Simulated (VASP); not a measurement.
Output of a VASP run:

**OUTCAR**
```
 ion  position               nearest neighbor table
   1  0.000  0.000  0.000-   2 2.68   3 2.68   3 2.68   2 2.68   3 2.68   2 2.68
   2  0.333  0.667  0.255-   1 2.68   1 2.68   1 2.68
   3  0.667  0.333  0.745-   1 2.68   1 2.68   1 2.68
  LATTYP: Found a hexagonal cell.
 ALAT       =     3.7700001972
 C/A-ratio  =     1.6286471297
 Subroutine PRICEL returns:
 Original cell was already a primitive cell.
 Subroutine GETGRP returns: Found 12 space group operations
The static configuration has the point symmetry D_3d.
The dynamic configuration has the point symmetry D_3d.
 Subroutine INISYM returns: Found 12 space group operations
 Subroutine IBZKPT returns following result:
 Found     28 irreducible k-points:

 Following reciprocal coordinates:
            Coordinates               Weight
  0.000000  0.000000  0.000000      1.000000
  0.142857  0.000000  0.000000      6.000000
  0.285714  0.000000  0.000000      6.000000
  0.428571  0.000000  0.000000      6.000000
  0.142857  0.142857  0.000000      6.000000
  0.285714  0.142857  0.000000     12.000000
  0.428571  0.142857  0.000000      6.000000
  0.285714  0.285714  0.000000      6.000000
  0.000000  0.000000  0.250000      2.000000
  0.142857  0.000000  0.250000      6.000000
  0.000000  0.142857  0.250000      6.000000
  0.285714  0.000000  0.250000      6.000000
  0.000000  0.285714  0.250000      6.000000
  0.428571  0.000000  0.250000      6.000000
  0.000000  0.428571  0.250000      6.000000
  0.142857  0.142857  0.250000     12.000000
  0.285714  0.142857  0.250000     12.000000
 -0.142857  0.428571  0.250000     12.000000
  0.428571  0.142857  0.250000     12.000000
  0.285714  0.285714  0.250000     12.000000
  0.000000  0.000000  0.500000      1.000000
  0.142857  0.000000  0.500000      6.000000
  0.285714  0.000000  0.500000      6.000000
  0.428571  0.000000  0.500000      6.000000
  0.142857  0.142857  0.500000      6.000000
  0.285714  0.142857  0.500000     12.000000
  0.428571  0.142857  0.500000      6.000000
  0.285714  0.285714  0.500000      6.000000
   k-points           NKPTS =     28   k-points in BZ     NKDIM =     28   number of bands    NBANDS=     16
   number of dos      NEDOS =    301   number of ions     NIONS =      3
   total plane-waves  NPLWV =  31360
   dimension x,y,z NGX =    28 NGY =   28 NGZ =   40
   dimension x,y,z NGXF=    56 NGYF=   56 NGZF=   80
   ions per type =               1   2
   PREC   = accura    normal or accurate (medium, high low for compatibility)
   ISTART =      0    job   : 0-new  1-cont  2-samecut
   ICHARG =      2    charge: 1-file 2-atom 10-const
   ISPIN  =      1    spin polarized calculation?
   LNONCOLLINEAR =      F non collinear calculations
   LSORBIT =      F    spin-orbit coupling
   INIWAV =      1    electr: 0-lowe 1-rand  2-diag
   ENCUT  =  400.0 eV  29.40 Ry    5.42 a.u.   6.15  6.15 10.01*2*pi/ulx,y,z
   NELM   =    100;   NELMIN=  2; NELMDL= -5     # of ELM steps
   EDIFF  = 0.1E-05   stopping-criterion for ELM
   LREAL  =      F    real-space projection
   NLSPLINE    = F    spline interpolate recip. space projectors
   LMAXMIX     =    4 max onsite mixed and CHGCAR
   VOSKOWN=      0    Vosko Wilk Nusair interpolation
   EDIFFG = -.1E-01   stopping-criterion for IOM
   NSW    =     60    number of steps for IOM
   NBLOCK =      1;   KBLOCK =     60    inner block; outer block
   IBRION =      2    ionic relax: 0-MD 1-quasi-New 2-CG
   NFREE  =      1    steps in history (QN), initial steepest desc. (CG)
   ISIF   =      3    stress and relaxation
   ISYM   =      2    0-nonsym 1-usesym 2-fastsym
   TEIN   =    0.0    initial temperature
   TEBEG  =    0.0;   TEEND  =   0.0 temperature during run
   SMASS  =  -3.00    Nose mass-parameter (am)
   PSTRESS=    0.0 pullay stress
   NELECT =      24.0000    total number of electrons
   EFERMI =   0.00;   METHOD = LEGACY
   ISMEAR =     0;   SIGMA  =   0.05  broadening in eV -4-tet -1-fermi 0-gaus
...
```

File OSZICAR:
```
...
DAV:   1    -0.195861872537E+02   -0.50518E-04   -0.33692E-03   896   0.436E-01    0.509E-02
DAV:   2    -0.195861485461E+02    0.38708E-04   -0.19606E-04   928   0.118E-01    0.206E-02
DAV:   3    -0.195861392639E+02    0.92822E-05   -0.38868E-05  1352   0.413E-02    0.100E-02
DAV:   4    -0.195861390074E+02    0.25652E-06   -0.29085E-06   912   0.885E-03
  19 F= -.19586139E+02 E0= -.19586139E+02  d E =-.178040E-03
       N       E                     dE             d eps       ncg     rms          rms(c)
DAV:   1    -0.195863189729E+02   -0.17971E-03   -0.13345E-02   896   0.868E-01    0.996E-02
DAV:   2    -0.195861604768E+02    0.15850E-03   -0.77483E-04   928   0.234E-01    0.409E-02
DAV:   3    -0.195861222246E+02    0.38252E-04   -0.15747E-04  1344   0.827E-02    0.210E-02
DAV:   4    -0.195861225696E+02   -0.34498E-06   -0.12859E-05  1368   0.176E-02    0.125E-02
DAV:   5    -0.195861230824E+02   -0.51281E-06   -0.91657E-06  1416   0.169E-02
  20 F= -.19586123E+02 E0= -.19586123E+02  d E =-.162115E-03
       N       E                     dE             d eps       ncg     rms          rms(c)
DAV:   1    -0.195862151260E+02   -0.92556E-04   -0.53110E-03   896   0.546E-01    0.653E-02
DAV:   2    -0.195861492025E+02    0.65924E-04   -0.31363E-04   928   0.148E-01    0.269E-02
DAV:   3    -0.195861324053E+02    0.16797E-04   -0.62618E-05  1352   0.523E-02    0.126E-02
DAV:   4    -0.195861334453E+02   -0.10401E-05   -0.46814E-06  1000   0.111E-02    0.738E-03
DAV:   5    -0.195861346490E+02   -0.12036E-05   -0.43040E-06  1168   0.110E-02    0.476E-03
DAV:   6    -0.195861352811E+02   -0.63210E-06   -0.33311E-07   456   0.395E-03
  21 F= -.19586135E+02 E0= -.19586135E+02  d E =-.174314E-03
       N       E                     dE             d eps       ncg     rms          rms(c)
DAV:   1    -0.195862273330E+02   -0.92684E-04   -0.21552E-02   896   0.968E-01    0.113E-01
DAV:   2    -0.195861754297E+02    0.51903E-04   -0.94440E-04   984   0.185E-01    0.455E-02
DAV:   3    -0.195861535182E+02    0.21912E-04   -0.56095E-05  1072   0.560E-02    0.171E-02
DAV:   4    -0.195861520942E+02    0.14240E-05   -0.18286E-05  1352   0.287E-02    0.605E-03
DAV:   5    -0.195861523302E+02   -0.23603E-06   -0.56181E-07   528   0.577E-03
  22 F= -.19586152E+02 E0= -.19586152E+02  d E =-.170492E-04
       N       E                     dE             d eps       ncg     rms          rms(c)
DAV:   1    -0.195861790842E+02   -0.26990E-04   -0.32359E-03   896   0.374E-01    0.441E-02
DAV:   2    -0.195861707594E+02    0.83248E-05   -0.14283E-04   984   0.718E-02    0.176E-02
DAV:   3    -0.195861671000E+02    0.36594E-05   -0.84685E-06  1024   0.218E-02    0.643E-03
DAV:   4    -0.195861663884E+02    0.71163E-06   -0.22869E-06   760   0.111E-02
  23 F= -.19586166E+02 E0= -.19586166E+02  d E =-.311073E-04
       N       E                     dE             d eps       ncg     rms          rms(c)
DAV:   1    -0.195863272613E+02   -0.16016E-03   -0.67554E-03   896   0.630E-01    0.581E-02
DAV:   2    -0.195862204033E+02    0.10686E-03   -0.49086E-04  1072   0.144E-01    0.279E-02
DAV:   3    -0.195862038394E+02    0.16564E-04   -0.37239E-05  1224   0.377E-02    0.125E-02
DAV:   4    -0.195862001017E+02    0.37377E-05   -0.13412E-05  1440   0.226E-02    0.461E-03
DAV:   5    -0.195861998753E+02    0.22643E-06   -0.11974E-06   552   0.616E-03
  24 F= -.19586200E+02 E0= -.19586200E+02  d E =-.334869E-04
```

### OUTCAR
```
------------------------ aborting loop because EDIFF is reached ----------------------------------------
  FORCE on cell =-STRESS in cart. coord.  units (eV):
  Direction    XX          YY          ZZ          XY          YZ          ZX
  --------------------------------------------------------------------------------------
  Total       -0.0031349     -0.0031349      0.0280037      0.0000000      0.0000000     -0.0000000
  in kB       -0.0606660     -0.0606660      0.5419188      0.0000000      0.0000000     -0.0000000
  external PRESSURE =       0.1401956 kB  Pullay stress =       0.0000000 kB
  volume of cell :       82.79
      direct lattice vectors                 reciprocal lattice vectors
     1.900950581 -3.292543222 -0.000000000     0.263026301 -0.151858295  0.000000000
     1.900950581  3.292543222  0.000000000     0.263026301  0.151858295 -0.000000000
    -0.000000000  0.000000000  6.613923201    -0.000000000 -0.000000000  0.151196192
  FREE ENERGIE OF THE ION-ELECTRON SYSTEM (eV)
  ---------------------------------------------------
  free  energy   TOTEN  =       -19.5861998753 eV

  energy  without entropy=      -19.5861998753  energy(sigma->0) =      -19.58619988

 reached required accuracy - stopping structural energy minimisation
```
(Selected blocks of OUTCAR.)

POSCAR:
```
ZrSe2
1
    1.8850000000    -3.2649160000     0.0000000000
    1.8850000000     3.2649160000     0.0000000000
    0.0000000000     0.0000000000     6.1400000000
Zr Se
1 2
Direct
  0.0000000000   0.0000000000   0.0000000000
  0.3333330000   0.6666670000   0.2550000000
  0.6666670000   0.3333330000   0.7450000000
```

**Question.** Write an INCAR and KPOINTS that could have produced this output.

**Answer.** This is not unique; one that fits is the input of the run itself, PBE GGA, plane waves, VASP's PBE PAW potentials (set 64).

**KPOINTS**
```
Automatic mesh
0
Gamma
7 7 4
0 0 0
```

INCAR:
```
! general
SYSTEM  = ZrSe2
PREC    = Accurate
ENCUT   = 400   ! plane-wave cut-off (eV)
LREAL   = .FALSE.
LASPH   = .TRUE.

! electronic loop
EDIFF   = 1E-6   ! SCF stop (eV)
NELM    = 100   ! most electronic steps
ALGO    = Normal   ! blocked Davidson
LMAXMIX = 4   ! l cut-off of mixed one-centre charges

! smearing
ISMEAR  = 0
SIGMA   = 0.05   ! width (eV)

! functional
GGA     = PE   ! PBE

! ions
IBRION  = 2   ! conjugate gradients
NSW     = 60   ! most ionic steps
ISIF    = 3   ! ions, shape and volume
EDIFFG  = -0.01   ! ionic stop

! output
LWAVE   = .FALSE.
LCHARG  = .FALSE.
```

POTCAR, in this order: Zr_sv Se (PBE.64 set). Program: vasp_std.

Energy and stress use the plane-wave basis of the starting cell. Without a dispersion term in the relaxation, distances and binding between the weakly bound layers, chains or molecules are unreliable, and so is what depends on them.

The compound is ZrSe2 in the 1T layered structure. This run relaxes it. Symmetry was kept, so distortions that lower it aren't found.
